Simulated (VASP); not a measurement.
# TlCrO3 (Pm-3m) in VASP: single point with r2SCAN+U

Aim: the single point of TlCrO3 with r2SCAN+U.

Program: VASP 6.6.1. These are calculated values, not measurements. Logs are shortened: lines on timing, memory, paths and dates and some standing lists are left out, and cuts for length are marked.

## Step 1: The cell of the first run

It takes space group Pm-3m (No. 221, cubic). Conventional cell: a = 3.706 Å, b = 3.706 Å, c = 3.706 Å, α = 90.00°, β = 90.00°, γ = 90.00°. Within 2.5 Å of Cr (site symmetry m-3m) lie 6 O at 1.85 Å. O (site symmetry 4/mmm) has 2 Cr at 1.85 Å within 2.5 Å. Within 3.5 Å of Tl (site symmetry m-3m) lie 12 O at 2.62 Å and 8 Cr at 3.21 Å.

## Step 2: Single point, r2SCAN+U, collinear spin, ferromagnetic start

POSCAR reads:

```
TlCrO3
1.0
    3.7060004700      0.0000000000      0.0000000000
    0.0000000000      3.7060004700      0.0000000000
    0.0000000000      0.0000000000      3.7060004700
Cr O Tl
1 3 1
Direct
    0.0000000000      0.0000000000      0.0000000000
    0.5000000000      0.0000000000      0.0000000000
    0.0000000000      0.5000000000      0.0000000000
    0.0000000000      0.0000000000      0.5000000000
    0.5000000000      0.5000000000      0.5000000000
```

INCAR.step1 reads:

```
SYSTEM = TlCrO3
PREC = Accurate ; ENCUT = 520
ISMEAR = -1 ; SIGMA = 0.1
LREAL = .False. ; LASPH = .True.
NELM = 150 ; ISPIN = 2
MAGMOM = 1 0 0 0 0 ; LMAXMIX = 4
LDAU = .True. ; LDAUTYPE = 2
LDAUL = 2 -1 -1 ; LDAUU = 6.47 0 0
LDAUJ = 0 0 0 ; NBANDS = 34
GGA = PE ; ALGO = Normal
EDIFF = 1E-4 ; LWAVE = .True.
LCHARG = .False.
```

INCAR.step2 reads:

```
SYSTEM = TlCrO3
PREC = Accurate ; ENCUT = 520
EDIFF = 1E-6 ; ISMEAR = -1
SIGMA = 0.1 ; LREAL = .False.
LASPH = .True. ; NELM = 150
ALGO = Normal ; ISIF = 2
LWAVE = .False. ; LCHARG = .False.
ISPIN = 2 ; MAGMOM = 1 0 0 0 0
LORBIT = 11 ; LMAXMIX = 4
LDAU = .True. ; LDAUTYPE = 2
LDAUL = 2 -1 -1 ; LDAUU = 6.47 0 0
LDAUJ = 0 0 0 ; LDAUPRINT = 1
METAGGA = R2SCAN ; LMIXTAU = .True.
NBANDS = 34 ; ISTART = 1
```

KPOINTS reads:

```
regular mesh
0
Gamma
  6 6 6
  0 0 0
```

Potentials or basis: VASP PAW PBE potentials, release 64 (Cr_pv, O, Tl_d).

The run is started by

```bash
$ cat potpaw_PBE.64/Cr_pv/POTCAR potpaw_PBE.64/O/POTCAR potpaw_PBE.64/Tl_d/POTCAR > POTCAR
$ cp INCAR.step1 INCAR
$ mpirun -np 1 vasp_std > vasp.out
$ cp INCAR.step2 INCAR
$ mpirun -np 1 vasp_std > vasp.out
```

OUTCAR:

```text
SYSTEM = TlCrO3
   PREC = Accurate
   ENCUT = 520
   EDIFF = 1E-6
   ISMEAR = -1
   LREAL = .False.
   LASPH = .True.
   NELM = 150
   ISIF = 2
   ISPIN = 2
   LORBIT = 11
   METAGGA = R2SCAN
   ISTART = 1

 ion  position               nearest neighbor table
   1  0.000  0.000  0.000-   2 1.85   3 1.85   4 1.85   4 1.85   3 1.85   2 1.85   5 3.21   5 3.21
                             5 3.21   5 3.21   5 3.21   5 3.21   5 3.21   5 3.21
   2  0.500  0.000  0.000-   1 1.85   1 1.85   5 2.62   5 2.62   5 2.62   5 2.62
   3  0.000  0.500  0.000-   1 1.85   1 1.85   5 2.62   5 2.62   5 2.62   5 2.62
   4  0.000  0.000  0.500-   1 1.85   1 1.85   5 2.62   5 2.62   5 2.62   5 2.62
   5  0.500  0.500  0.500-   2 2.62   3 2.62   4 2.62   2 2.62   3 2.62   2 2.62   4 2.62   2 2.62
                             3 2.62   4 2.62   3 2.62   4 2.62   1 3.21   1 3.21   1 3.21   1 3.21

  LATTYP: Found a simple cubic cell.
 ALAT       =     3.7060004700

  Lattice vectors:

 A1 = (   3.7060004700,   0.0000000000,   0.0000000000)
 A2 = (   0.0000000000,   3.7060004700,   0.0000000000)
 A3 = (   0.0000000000,   0.0000000000,   3.7060004700)

Analysis of symmetry for initial positions (statically):
=====================================================================
 Subroutine PRICEL returns:
 Original cell was already a primitive cell.

 Routine SETGRP: Setting up the symmetry group for a
 simple cubic supercell.

 Subroutine GETGRP returns: Found 48 space group operations
 (whereof 48 operations were pure point group operations)
 out of a pool of 48 trial point group operations.

The static configuration has the point symmetry O_h .

Analysis of symmetry for dynamics (positions and initial velocities):
=====================================================================
 Subroutine PRICEL returns:
 Original cell was already a primitive cell.

 Routine SETGRP: Setting up the symmetry group for a
 simple cubic supercell.

 Subroutine GETGRP returns: Found 48 space group operations
 (whereof 48 operations were pure point group operations)
 out of a pool of 48 trial point group operations.

The dynamic configuration has the point symmetry O_h .

Analysis of structural, dynamic, and magnetic symmetry:
=====================================================================
 Subroutine PRICEL returns:
 Original cell was already a primitive cell.

 Routine SETGRP: Setting up the symmetry group for a
 simple cubic supercell.

 Subroutine GETGRP returns: Found 48 space group operations
 (whereof 48 operations were pure point group operations)
 out of a pool of 48 trial point group operations.

The overall configuration has the point symmetry O_h .

 Subroutine INISYM returns: Found 48 space group operations
 (whereof 48 operations are pure point group operations),
 and found     1 'primitive' translations

----------------------------------------------------------------------------------------

                                     Primitive cell

  volume of cell :      50.8998

  direct lattice vectors                    reciprocal lattice vectors
     3.706000470  0.000000000  0.000000000     0.269832670  0.000000000  0.000000000
     0.000000000  3.706000470  0.000000000     0.000000000  0.269832670  0.000000000
     0.000000000  0.000000000  3.706000470     0.000000000  0.000000000  0.269832670

  length of vectors
     3.706000470  3.706000470  3.706000470     0.269832670  0.269832670  0.269832670

  position of ions in fractional coordinates (direct lattice)
     0.000000000  0.000000000  0.000000000
     0.500000000  0.000000000  0.000000000
     0.000000000  0.500000000  0.000000000
     0.000000000  0.000000000  0.500000000
     0.500000000  0.500000000  0.500000000

  ion indices of the primitive-cell ions
   primitive index   ion index
                 1           1
                 2           2
                 3           3
                 4           4
                 5           5

[... 91 lines left out ...]
 LDA+U is selected, type is set to LDAUTYPE =  2
   angular momentum for each species LDAUL =     2   -1   -1
   U (eV)           for each species LDAUU =   6.5  0.0  0.0
   J (eV)           for each species LDAUJ =   0.0  0.0  0.0
   METAGGA = R2SCAN    functional components
   LHFCALC =     F    Hartree Fock is set to
   AEXX    =    0.0000 exact exchange contribution
   IVDW    =     0    specifies the selected vdW correction
   LEPSILON=     F    determine dielectric tensor
   LRPA    =     F    only Hartree local field effects (RPA)
 spin polarized calculation
  energy-cutoff  :      520.00
  volume of cell :       50.90
 maximum number of plane-waves:      1406
 NGX is ok and might be reduce to    28
   NGX = 13   NGY = 13   NGZ = 13

atom =   1  type =  1  l = 2

 onsite density matrix

spin component  1

  0.0581  0.0000 -0.0000  0.0000 -0.0000
  0.0000  0.0581  0.0000  0.0000  0.0000
 -0.0000  0.0000  0.2799 -0.0000  0.0000
  0.0000  0.0000 -0.0000  0.0581 -0.0000
 -0.0000  0.0000  0.0000 -0.0000  0.2799

spin component  2

  0.9362 -0.0000  0.0000  0.0000 -0.0000
 -0.0000  0.9362  0.0000  0.0000 -0.0000
  0.0000  0.0000  0.3252 -0.0000  0.0000
  0.0000  0.0000 -0.0000  0.9362  0.0000
 -0.0000 -0.0000  0.0000  0.0000  0.3252

 occupancies and eigenvectors

  o =  0.0581  v =  1.0000 -0.0009  0.0000 -0.0063  0.0000  0.0000  0.0000  0.0000  0.0000  0.0000      0.0000  0.0000  0.0000  0.0000  0.0000  0.0000  0.0000  0.0000  0.0000  0.0000
  o =  0.0581  v = -0.0002  0.9844  0.0000 -0.1758 -0.0000  0.0000  0.0000  0.0000  0.0000  0.0000      0.0000  0.0000  0.0000  0.0000  0.0000  0.0000  0.0000  0.0000  0.0000  0.0000
  o =  0.0581  v = -0.0064 -0.1758  0.0000 -0.9844  0.0000  0.0000  0.0000  0.0000  0.0000  0.0000      0.0000  0.0000  0.0000  0.0000  0.0000  0.0000  0.0000  0.0000  0.0000  0.0000
  o =  0.2799  v = -0.0000 -0.0000  0.9980  0.0000 -0.0635  0.0000  0.0000  0.0000  0.0000  0.0000      0.0000  0.0000  0.0000  0.0000  0.0000  0.0000  0.0000  0.0000  0.0000  0.0000
  o =  0.2799  v =  0.0000 -0.0000 -0.0635 -0.0000 -0.9980  0.0000  0.0000  0.0000  0.0000  0.0000      0.0000  0.0000  0.0000  0.0000  0.0000  0.0000  0.0000  0.0000  0.0000  0.0000
  o =  0.3252  v =  0.0000  0.0000  0.0000  0.0000  0.0000  0.0000  0.0000  0.9997  0.0000 -0.0241      0.0000  0.0000  0.0000  0.0000  0.0000  0.0000  0.0000  0.0000  0.0000  0.0000
  o =  0.3252  v =  0.0000  0.0000  0.0000  0.0000  0.0000  0.0000 -0.0000  0.0241 -0.0000  0.9997      0.0000  0.0000  0.0000  0.0000  0.0000  0.0000  0.0000  0.0000  0.0000  0.0000
  o =  0.9362  v =  0.0000  0.0000  0.0000  0.0000  0.0000  0.0000 -0.3215  0.0000 -0.9469  0.0000      0.0000  0.0000  0.0000  0.0000  0.0000  0.0000  0.0000  0.0000  0.0000  0.0000
  o =  0.9362  v =  0.0000  0.0000  0.0000  0.0000  0.0000  1.0000  0.0000  0.0000  0.0000  0.0000      0.0000  0.0000  0.0000  0.0000  0.0000  0.0000  0.0000  0.0000  0.0000  0.0000
  o =  0.9362  v =  0.0000  0.0000  0.0000  0.0000  0.0000  0.0000  0.9469  0.0000 -0.3215 -0.0000      0.0000  0.0000  0.0000  0.0000  0.0000  0.0000  0.0000  0.0000  0.0000  0.0000

 number of electron      43.0000003 magnetization      -2.7293709

 Free energy of the ion-electron system (eV)
  ---------------------------------------------------
  ext. energy  EPLUGINS =         0.00000000
  ---------------------------------------------------
  free energy    TOTEN  =       -88.26388363 eV

  energy without entropy =      -88.20790353  energy(sigma->0) =      -88.23589358

 E-fermi :   7.1063     XC(G=0): -13.3148

 val. band max:        7.0967102824   @ k =   0.5000   0.5000   0.1667
 cond. band min:       7.1572513551   @ k =   0.5000   0.3333   0.0000
 fundamental gap:      0.0605410727
 Fermi energy:         7.1063478610

 spin component 1

 k-point     1 :       0.0000    0.0000    0.0000
  band No.  band energies     occupation
      1     -34.3766      1.00000
      2     -34.3766      1.00000
      3     -34.3766      1.00000
      4     -12.9047      1.00000
      5     -10.9454      1.00000
      6     -10.9454      1.00000
[... 709 lines left out ...]
     32      21.8371      0.00000
     33      21.8371      0.00000
 Fermi energy:         7.1063478610

 spin component 2

 k-point     1 :       0.0000    0.0000    0.0000
  band No.  band energies     occupation
      1     -37.9101      1.00000
      2     -37.9101      1.00000
      3     -37.9100      1.00000
      4     -12.8802      1.00000
      5     -10.8983      1.00000
      6     -10.8982      1.00000
[... 709 lines left out ...]
     32      21.3366      0.00000
     33      21.3366      0.00000
 [bands above 33 left out]

------------------------ aborting loop because EDIFF is reached ----------------------------------------

  FORCE on cell =-STRESS in cart. coord.  units (eV):
  Direction    XX          YY          ZZ          XY          YZ          ZX
  --------------------------------------------------------------------------------------
  -------------------------------------------------------------------------------------
  Total       10.5140458     10.5140458     10.5140458     -0.0000000     -0.0000000      0.0000000
  in kB      330.9512578    330.9512578    330.9512578     -0.0000000     -0.0000000      0.0000000
  external PRESSURE =     330.9512578 kB  Pullay stress =       0.0000000 kB

 VOLUME and BASIS-vectors are now :
 -----------------------------------------------------------------------------
  energy-cutoff  :      520.00
  volume of cell :       50.90
      direct lattice vectors                 reciprocal lattice vectors
     3.706000470  0.000000000  0.000000000     0.269832670  0.000000000  0.000000000
     0.000000000  3.706000470  0.000000000     0.000000000  0.269832670  0.000000000
     0.000000000  0.000000000  3.706000470     0.000000000  0.000000000  0.269832670

 POSITION                                       TOTAL-FORCE (eV/Angst)
 -----------------------------------------------------------------------------------
      0.00000      0.00000      0.00000         0.000000      0.000000      0.000000
      1.85300      0.00000      0.00000         0.000000      0.000000      0.000000
      0.00000      1.85300      0.00000         0.000000      0.000000      0.000000
      0.00000      0.00000      1.85300         0.000000      0.000000      0.000000
      1.85300      1.85300      1.85300         0.000000      0.000000      0.000000
 -----------------------------------------------------------------------------------
    total drift:                                0.000000      0.000000     -0.000000

  FREE ENERGIE OF THE ION-ELECTRON SYSTEM (eV)
  ---------------------------------------------------
  free  energy   TOTEN  =       -88.2638836326 eV

  energy  without entropy=      -88.2079035293  energy(sigma->0) =      -88.23589358

 total charge

# of ion       s       p       d       tot
------------------------------------------
    1        0.501   6.531   4.149  11.180
    2        1.588   3.520   0.000   5.108
    3        1.588   3.520   0.000   5.108
    4        1.588   3.520   0.000   5.108
    5        0.852   0.304   9.776  10.931
--------------------------------------------------
tot          6.116  17.396  13.925  37.436

 magnetization (x)

# of ion       s       p       d       tot
------------------------------------------
    1       -0.011  -0.026  -2.719  -2.756
    2        0.002   0.050   0.000   0.052
    3        0.002   0.050   0.000   0.052
    4        0.002   0.050   0.000   0.052
    5       -0.074  -0.006   0.002  -0.078
--------------------------------------------------
tot         -0.079   0.118  -2.717  -2.678
```

Run time: 5.4 min. Hardware: 1 thread of Intel Xeon Platinum 8259CL at 2.50GHz (Skylake/Cascade Lake), shared host; peak memory 0.21 GiB.

Results:

| Quantity | Value |
| --- | --- |
| Free energy | -88.2639 eV |
| Pressure | 33.1 GPa |
| Net moment | -2.73 μB per cell |
| Site moments | Cr -2.76; O +0.05; Tl -0.08 μB |
| Valence electrons inside the program's atomic spheres | Cr 11.18; O 5.11; Tl 10.93 |

Eigenvalues of the final occupation matrices:
| site | spin | trace | eigenvalues |
| --- | --- | --- | --- |
| site 1 d | 1 | 0.73 | 0.06 0.06 0.06 0.28 0.28 |
| site 1 d | 2 | 3.46 | 0.33 0.33 0.94 0.94 0.94 |

Caveat: the cell stands under pressure; the PAW data sets were made with another functional, which shifts forces and pressure a little; spin-orbit coupling is left out, which moves the levels of the heavy elements; a cell with one magnetic atom can't hold antiferromagnetic order, which such compounds often take.
